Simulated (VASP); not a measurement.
A cell of MnAs (NiAs type) near equilibrium:

```xyz
4
Lattice="1.8231 -3.1578 0.0000 1.8231 3.1578 0.0000 0.0000 0.0000 5.4966" Properties=species:S:1:pos:R:3 pbc="T T T"
Mn     0.0000     0.0000     2.7483
Mn     0.0000     0.0000     0.0000
As     1.8231     1.0526     1.3741
As     1.8231    -1.0526     4.1224
```
Starting moments (μB, in the order of the record's atoms Mn Mn As As): 2.9 2.9 -0.1 -0.1.

Computed with PBE GGA, VASP's PBE PAW potentials (set 64) (plane waves; VASP).

```json
[
 {"run": "as it is", "ΔE (meV/atom)": "0.0", "σxx": "0.11", "σyy": "0.11", "σzz": "0.07", "largest shear component, with its sign (GPa)": "0.00", "largest force (eV/Å)": "0.000", "moment (μB)": "5.58"},
 {"run": "after one change", "ΔE (meV/atom)": "0.8", "σxx": "1.05", "σyy": "1.05", "σzz": "0.72", "largest shear component, with its sign (GPa)": "0.00", "largest force (eV/Å)": "0.000", "moment (μB)": "5.51"}
]
```
Stress is in GPa, positive when the cell is compressed.

Task: Name the change that produced these shifts.
A. atom 3 (As) moved by -0.100 Å along y
B. biaxial strain of -0.5 % in the xy plane
C. isotropic strain of +0.5 %
D. biaxial strain of -2.0 % in the xz plane

Result: B, biaxial strain of -0.5 % in the xy plane

The compound is MnAs in the NiAs type structure. The spin order is the one that the start imposed; others were not tried in this run.
